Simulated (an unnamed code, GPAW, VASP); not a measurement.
**One structure in several programs: GaAgSnSe₄ (I-4, 7 atoms in the cell)**

Self-consistent single point.

```xyz
7
Lattice="-3.0192 3.0192 5.4845 3.0192 -3.0192 5.4845 3.0192 3.0192 -5.4845" Properties=species:S:1:pos:R:3 pbc="T T T"
Ga     0.0000     0.0000     5.4845
Ag     3.0192     0.0000     2.7422
Sn     0.0000     3.0192     2.7422
Se     1.4730     1.5485     4.2851
Se     1.5485    -1.4730     6.6838
Se     1.5462     1.4707    -1.1993
Se     1.4707     4.4922     1.1993
```

All programs got the same cell, k-point mesh and kind of occupations (in the unnamed code's words: kpoints.mp_grid.grid = 3 3 3; scf.occupations.method = fermi_dirac; scf.occupations.width = 0.01 eV); potentials, basis and cutoffs are each program's usual ones.

```csv
code,model,pressure (GPa),largest force (eV/Å),gap on the mesh (eV),cutoff
GPAW,"PBEsol, GPAW PAW datasets PBEsol (made by gpaw-setup)",-2.37,0.112,0.788,550 eV
VASP,"PBEsol, VASP's PBE PAW potentials (set 64)",-2.52,0.107,0.784,300 eV
unnamed code,"PBEsol, PAW files made with PBE",-2.49,0.108,0.787,default
```

Gaps are read on the mesh.

The spread over the programs that give each value: pressure within 0.15 GPa; largest force within 0.005 eV/Å; gap on the mesh within 0.004 eV. The largest forces are alike in length in all three, but only VASP's and the unnamed code's also nearly agree in direction, while GPAW's points elsewhere: on the first Se atom listed, GPAW gives (0.008, -0.025, -0.109) eV/Å, VASP (-0.011, -0.087, -0.061) and the unnamed code (-0.021, -0.086, -0.062).

The starting cell comes from a database of computed structures (which also holds hypothetical and non-ambient phases and stackings), without a prior relaxation at this level.

Why do the programs differ, and what cannot be compared?

Differences of this kind can come from the potentials, where these differ, and from what each basis and cutoff leave unconverged. The valence holds different numbers of electrons (GPAW 58, VASP 62, the unnamed code 110). The zero of total energies and Fermi levels follows the potentials and each program's conventions, so they are not compared here. The unnamed code's pressure is given at a fixed set of plane waves, as the other plane-wave codes print theirs.

VASP's run is marked for a possible Pulay error in its stress at this cutoff; no cutoff test was made.

Left out of this page: Quantum ESPRESSO, CP2K, Elk and FLEUR (not drawn, or without a comparable value); ABINIT (stopped by limits of time or memory); SIESTA (unsound by tests on forces, stress, charge or solver warnings).

Keys are those of the unnamed code.
